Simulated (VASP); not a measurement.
# Mg3BC4N3 (an interface model) in VASP: further runs

One crystal, Mg3BC4N3 (an interface model), is run at these levels: PBE; tasks: single point.

Program: VASP 6.6.1. These are calculated values, not measurements. Logs are shortened: lines on timing, memory, paths and dates and some standing lists are left out, and cuts for length are marked.

### Step 1. The structure

The cell holds a interface, 11 atoms: a = 2.785 Å, b = 3.611 Å, c = 10.175 Å, α = 89.77°, β = 89.28°, γ = 99.26°.

The cell was built by a generator and needn't be a form met in nature.

### Step 2. Single point, PBE

INCAR

```
PREC = Accurate
ENCUT = 520
EDIFF = 1E-6
ISMEAR = 0
SIGMA = 0.1
LREAL = F
LASPH = T
NELM = 100
ALGO = Normal
ISIF = 2
LWAVE = F
LCHARG = F
GGA = PE
NBANDS = 31
```

KPOINTS

```
regular mesh
0
Gamma
  5 4 2
```

POSCAR

```
Mg3BC4N3
1.0
   -2.7850260000      0.0154350000     -0.0173440000
    0.6011220000      3.5608220000     -0.0071860000
   -0.0636800000      0.0315470000    -10.1746470000
C Mg N B
4 3 3 1
Direct
    0.4455693763      0.6314765434      0.9522321761
    0.8135670467      0.1689927876      0.8655135761
    0.2932883002      0.2018178658      0.9188068092
    0.6031484249      0.7702658014      0.8475922421
    0.8767607535      0.8658110503      0.1386553994
    0.3934991191      0.3748672524      0.6623064520
    0.4464648608      0.3159383992      0.3403623910
    0.4024336595      0.3467925314      0.1510115427
    0.9203126319      0.8179923166      0.6342897208
    0.8585136397      0.8526426324      0.3601356243
    0.9130841234      0.8337633757      0.4988612426
```

Potentials or basis: VASP PAW PBE potentials, release 64 (C, Mg, N, B).

Started as:

```bash
cat potpaw_PBE.64/C/POTCAR potpaw_PBE.64/Mg/POTCAR potpaw_PBE.64/N/POTCAR potpaw_PBE.64/B/POTCAR > POTCAR
mpirun -np 1 vasp_std > vasp.out
```

OUTCAR:

```text
PREC = Accurate
   ENCUT = 520
   EDIFF = 1E-6
   ISMEAR = 0
   LREAL = F
   LASPH = T
   NELM = 100
   ISIF = 2
   GGA = PE

 ion  position               nearest neighbor table
   1  0.446  0.631  0.952-   4 1.22   3 1.58   5 2.34   5 2.68
   2  0.814  0.169  0.866-   3 1.44   4 1.48   3 1.56   6 2.55   6 2.64
   3  0.293  0.202  0.919-   2 1.44   2 1.56   1 1.58   4 2.03   6 2.68   5 2.70
   4  0.603  0.770  0.848-   1 1.22   2 1.48   3 2.03   6 2.39
   5  0.877  0.866  0.139-   8 2.09   8 2.11  10 2.25   1 2.34   8 2.35   8 2.56   1 2.68   3 2.70
                             7 2.94   7 2.95   7 2.98   7 3.43
   6  0.393  0.375  0.662-   9 2.01   9 2.24   9 2.25   4 2.39   2 2.55  11 2.60   2 2.64   3 2.68
                             9 2.69  11 2.76  11 2.84   7 3.29
   7  0.446  0.316  0.340-   8 1.94  10 2.10  10 2.15  10 2.19  11 2.63  11 2.66  11 2.84   5 2.94
                             5 2.95   5 2.98   6 3.29   5 3.43
   8  0.402  0.347  0.151-   7 1.94   5 2.09   5 2.11   5 2.35   5 2.56
   9  0.920  0.818  0.634-  11 1.38   6 2.01   6 2.24   6 2.25   6 2.69
  10  0.859  0.853  0.360-  11 1.42   7 2.10   7 2.15   7 2.19   5 2.25
  11  0.913  0.834  0.499-   9 1.38  10 1.42   6 2.60   7 2.63   7 2.66   6 2.76   6 2.84   7 2.84

  LATTYP: Found a triclinic cell.
 ALAT       =     2.7851227754
 B/A-ratio  =     1.7602955150
 C/A-ratio  =     3.6533022063
 COS(alpha) =     0.0041523998
 COS(beta)  =     0.0125027280
 COS(gamma) =     0.6866598102

  Lattice vectors:

 A1 = (   2.7850260000,  -0.0154350000,   0.0173440000)
 A2 = (   3.3861480000,   3.5453870000,   0.0101580000)
 A3 = (   0.0636800000,  -0.0315470000,  10.1746470000)

Analysis of symmetry for initial positions (statically):
=====================================================================
 Subroutine PRICEL returns:
 Original cell was already a primitive cell.

 Routine SETGRP: Setting up the symmetry group for a
 triclinic supercell.

 Subroutine GETGRP returns: Found  1 space group operations
 (whereof  1 operations were pure point group operations)
 out of a pool of  2 trial point group operations.

The static configuration has the point symmetry C_1 .

Analysis of symmetry for dynamics (positions and initial velocities):
=====================================================================
 Subroutine PRICEL returns:
 Original cell was already a primitive cell.

 Routine SETGRP: Setting up the symmetry group for a
 triclinic supercell.

 Subroutine GETGRP returns: Found  1 space group operations
 (whereof  1 operations were pure point group operations)
 out of a pool of  2 trial point group operations.

The dynamic configuration has the point symmetry C_1 .

 Subroutine INISYM returns: Found  1 space group operations
 (whereof  1 operations are pure point group operations),
 and found     1 'primitive' translations

----------------------------------------------------------------------------------------

                                     Primitive cell

  volume of cell :     100.9913

  direct lattice vectors                    reciprocal lattice vectors
    -2.785026000  0.015435000 -0.017344000    -0.358742561  0.060566220  0.002433048
     0.601122000  3.560822000 -0.007186000     0.001549624  0.280574168  0.000860236
    -0.063680000  0.031547000-10.174647000     0.000610429 -0.000301403 -0.098288263

  length of vectors
     2.785122775  3.611212070 10.174895180     0.363827448  0.280579766  0.098290621

  position of ions in fractional coordinates (direct lattice)
     0.445569376  0.631476543  0.952232176
     0.813567047  0.168992788  0.865513576
     0.293288300  0.201817866  0.918806809
     0.603148425  0.770265801  0.847592242
     0.876760754  0.865811050  0.138655399
     0.393499119  0.374867252  0.662306452
     0.446464861  0.315938399  0.340362391
     0.402433659  0.346792531  0.151011543
     0.920312632  0.817992317  0.634289721
     0.858513640  0.852642632  0.360135624
     0.913084123  0.833763376  0.498861243

  ion indices of the primitive-cell ions
   primitive index   ion index
                 1           1
                 2           2
                 3           3
                 4           4
                 5           5
                 6           6
                 7           7
                 8           8
                 9           9
                10          10
                11          11

----------------------------------------------------------------------------------------

 KPOINTS: regular mesh

Automatic generation of k-mesh.
 Grid dimensions read from file:
 generate k-points for:    5    4    2

 Generating k-lattice:

  Cartesian coordinates                     Fractional coordinates (reciprocal lattice)
    -0.071748512  0.012113244  0.000486610     0.200000000  0.000000000  0.000000000
     0.000387406  0.070143542  0.000215059     0.000000000  0.250000000  0.000000000
     0.000305214 -0.000150701 -0.049144132     0.000000000 -0.000000000  0.500000000

  Length of vectors
     0.072765490  0.070144941  0.049145310

  Shift w.r.t. Gamma in fractional coordinates (k-lattice)
     0.000000000  0.000000000  0.000000000

 Subroutine IBZKPT returns following result:
 ===========================================

 Found     22 irreducible k-points:

 Following reciprocal coordinates:
            Coordinates               Weight
  0.000000  0.000000  0.000000      1.000000
  0.200000 -0.000000  0.000000      2.000000
  0.400000  0.000000  0.000000      2.000000
  0.000000  0.250000 -0.000000      2.000000
  0.200000  0.250000  0.000000      2.000000
  0.400000  0.250000  0.000000      2.000000
[... 14 lines left out ...]
  0.200000  0.500000  0.500000      2.000000
  0.400000  0.500000  0.500000      2.000000
   k-points           NKPTS =     22   k-points in BZ     NKDIM =     22   number of bands    NBANDS=     31
   number of dos      NEDOS =    301   number of ions     NIONS =     11
   total plane-waves  NPLWV =  53760
   dimension x,y,z NGX =    24 NGY =   28 NGZ =   80
   dimension x,y,z NGXF=    48 NGYF=   56 NGZF=  160
   ions per type =               4   3   3   1
   NGX,Y,Z   is equivalent  to a cutoff of  14.33, 12.89, 13.07 a.u.
   NGXF,Y,Z  is equivalent  to a cutoff of  28.65, 25.78, 26.14 a.u.
 SYSTEM =  unknown system
   PREC   = accura    normal or accurate (medium, high low for compatibility)
   ISTART =      0    job   : 0-new  1-cont  2-samecut
   ICHARG =      2    charge: 1-file 2-atom 10-const
   ISPIN  =      1    spin polarized calculation?
   LNONCOLLINEAR =      F non collinear calculations
   LSORBIT =      F    spin-orbit coupling
   LASPH  =      T    aspherical Exc in radial PAW
   ENCUT  =  520.0 eV  38.22 Ry    6.18 a.u.   5.18  6.71 18.92*2*pi/ulx,y,z
   NELM   =    100;   NELMIN=  2; NELMDL= -5     # of ELM steps
   EDIFF  = 0.1E-05   stopping-criterion for ELM
   LREAL  =      F    real-space projection
   EDIFFG = 0.1E-04   stopping-criterion for IOM
   NSW    =      0    number of steps for IOM
   IBRION =     -1    ionic relax: 0-MD 1-quasi-New 2-CG
   NFREE  =      0    steps in history (QN), initial steepest desc. (CG)
   ISIF   =      2    stress and relaxation
   ISYM   =      2    0-nonsym 1-usesym 2-fastsym
   POTIM  = 0.5000    time-step for ionic-motion
   TEBEG  =    0.0;   TEEND  =   0.0 temperature during run
   PSTRESS=    0.0 pullay stress
   NELECT =      40.0000    total number of electrons
   NUPDOWN=      -1.0000    fix difference up-down
   EMIN   =  10.00;   EMAX   =-10.00  energy-range for DOS
   EFERMI =   0.00;   METHOD = LEGACY
   ISMEAR =     0;   SIGMA  =   0.10  broadening in eV -4-tet -1-fermi 0-gaus
   EFERMI_NEDOS =   21; number of points for ismear=-14 and -15
   IALGO  =     38    algorithm
   IMIX   =      4    mixing-type and parameters
     AMIX     =   0.40;   BMIX     =  1.00
     AMIX_MAG =   1.60;   BMIX_MAG =  1.00
  volume/ion in A,a.u.               =       9.18        61.96
  Fermi-wavevector in a.u.,A,eV,Ry     =   1.202265  2.271951 19.666417  1.445441
  Thomas-Fermi vector in A             =   2.338051
   LORBIT       =      0    0 simple, 1 ext, 2 COOP (PROOUT), +10 PAW based schemes
   GGA     = PE    functional components
   LHFCALC =     F    Hartree Fock is set to
   AEXX    =    0.0000 exact exchange contribution
   IVDW    =     0    specifies the selected vdW correction
   LEPSILON=     F    determine dielectric tensor
   LRPA    =     F    only Hartree local field effects (RPA)
 non-spin polarized calculation
 Gauss-broadening in eV      SIGMA  =   0.10
  energy-cutoff  :      520.00
  volume of cell :      100.99
 maximum number of plane-waves:      2735
 NGX is ok and might be reduce to    24
   NGX = 11   NGY = 13   NGZ = 37

 number of electron      39.9999999 magnetization

 Free energy of the ion-electron system (eV)
  ---------------------------------------------------
  ext. energy  EPLUGINS =         0.00000000
  ---------------------------------------------------
  free energy    TOTEN  =       -64.88079638 eV

  energy without entropy =      -64.87443862  energy(sigma->0) =      -64.87761750

 E-fermi :   5.7883     XC(G=0): -11.0222

 val. band max:        5.7196799217   @ k =   0.2000  -0.0000   0.0000
 cond. band min:       5.8534900661   @ k =   0.4000   0.5000   0.5000
 fundamental gap:      0.1338101445
 Fermi energy:         5.7882821534

 k-point     1 :       0.0000    0.0000    0.0000
  band No.  band energies     occupation
      1     -14.1254      2.00000
      2     -11.3546      2.00000
      3     -10.5671      2.00000
      4      -8.1691      2.00000
      5      -6.3064      2.00000
      6      -5.6781      2.00000
[... 23 lines left out ...]
     30      12.9253      0.00000
     31      14.3320      0.00000
[... 683 lines left out ...]
      1     -11.0993      2.00000
      2     -10.0528      2.00000
      3      -9.6366      2.00000
      4      -9.5683      2.00000
      5      -6.9135      2.00000
      6      -6.6706      2.00000
[... 23 lines left out ...]
     30      13.9685      0.00000
     31      14.3272      0.00000

------------------------ aborting loop because EDIFF is reached ----------------------------------------

  FORCE on cell =-STRESS in cart. coord.  units (eV):
  Direction    XX          YY          ZZ          XY          YZ          ZX
  --------------------------------------------------------------------------------------
  -------------------------------------------------------------------------------------
  Total       10.9175718      5.7924333     15.5118478     -6.2330040      4.0900120     -3.0934049
  in kB      173.2018966     91.8941001    246.0878229    -98.8835374     64.8860259    -49.0753447
  external PRESSURE =     170.3946065 kB  Pullay stress =       0.0000000 kB

 VOLUME and BASIS-vectors are now :
 -----------------------------------------------------------------------------
  energy-cutoff  :      520.00
  volume of cell :      100.99
      direct lattice vectors                 reciprocal lattice vectors
    -2.785026000  0.015435000 -0.017344000    -0.358742561  0.060566220  0.002433048
     0.601122000  3.560822000 -0.007186000     0.001549624  0.280574168  0.000860236
    -0.063680000  0.031547000-10.174647000     0.000610429 -0.000301403 -0.098288263

 POSITION                                       TOTAL-FORCE (eV/Angst)
 -----------------------------------------------------------------------------------
     -0.92197      2.28549     -9.70089         3.807729     -7.225255     -5.744198
     -2.21934      0.64162     -8.82162         0.678540     -3.090873      2.118310
     -0.75401      0.75215     -9.35507        -0.811240      5.450014     -1.210354
     -1.27074      2.77883     -8.63995        -2.690527      4.870885      4.768648
     -1.93017      3.10091     -1.43220        -0.200154     -0.174874      0.143760
     -0.91274      1.36180     -6.74825         0.708306     -0.532410     -1.384492
     -1.07517      1.14263     -3.47308         0.114189     -0.138478     -0.084209
     -0.92194      1.24584     -1.54596        -0.235324     -0.119805     -0.004600
     -2.11177      2.94694     -6.47551        -1.296857      0.518482      3.268100
     -1.90137      3.06072     -3.68527        -0.613414      0.280246     -3.397381
     -2.07354      2.99871     -5.09757         0.538751      0.162067      1.526417
 -----------------------------------------------------------------------------------
    total drift:                                0.000965      0.000073      0.001933

  FREE ENERGIE OF THE ION-ELECTRON SYSTEM (eV)
  ---------------------------------------------------
  free  energy   TOTEN  =       -64.8807963810 eV

  energy  without entropy=      -64.8744386221  energy(sigma->0) =      -64.87761750
```

Run time: 40 s. Hardware: 1 thread of AMD EPYC 9R45 (Zen 5), shared host; peak memory 0.22 GiB.

Results:

* Free energy: -64.8808 eV
* Pressure: 17.0 GPa
* Largest force: 9.985 eV/Å
* Band gap on the k mesh: none (metal or under the smearing width)

Forces in eV/Å, atoms in the order of the input:
```
C    3.808 -7.225 -5.744
C    0.679 -3.091  2.118
C   -0.811  5.450 -1.210
C   -2.691  4.871  4.769
Mg  -0.200 -0.175  0.144
Mg   0.708 -0.532 -1.384
Mg   0.114 -0.138 -0.084
N   -0.235 -0.120 -0.005
N   -1.297  0.518  3.268
N   -0.613  0.280 -3.397
B    0.539  0.162  1.526
```

Stress tensor (GPa, compression positive):
```
17.32 -9.89 -4.91
-9.89  9.19  6.49
-4.91  6.49 24.61
```

Levels at points of the mesh, in eV from the Fermi level:
| k point | band 17 | band 18 | band 19 | band 20 | band 21 | band 22 | band 23 | band 24 |
| --- | --- | --- | --- | --- | --- | --- | --- | --- |
| (0.00, 0.00, 0.00) | -1.66 | -1.43 | -0.82 | -0.46 | 0.54 | 0.66 | 2.88 | 3.22 |
| (0.00, 0.50, 0.00) | -1.61 | -0.84 | -0.07 | 0.16 | 0.50 | 0.87 | 2.34 | 2.95 |
| (0.00, 0.00, 0.50) | -1.75 | -0.94 | -0.79 | -0.22 | 0.31 | 0.66 | 2.72 | 3.16 |
| (0.00, 0.50, 0.50) | -2.00 | -0.87 | -0.13 | 0.48 | 0.58 | 0.95 | 2.30 | 2.80 |

Caveat: the k mesh is coarse (spacing up to 0.46 Å⁻¹), so the values aren't converged; the standard files for N, O and F lose accuracy on very short bonds; so large a pressure means that the cell lies far from this level's equilibrium, or that cutoff or potentials fall short.

[end of part 1 of 2]
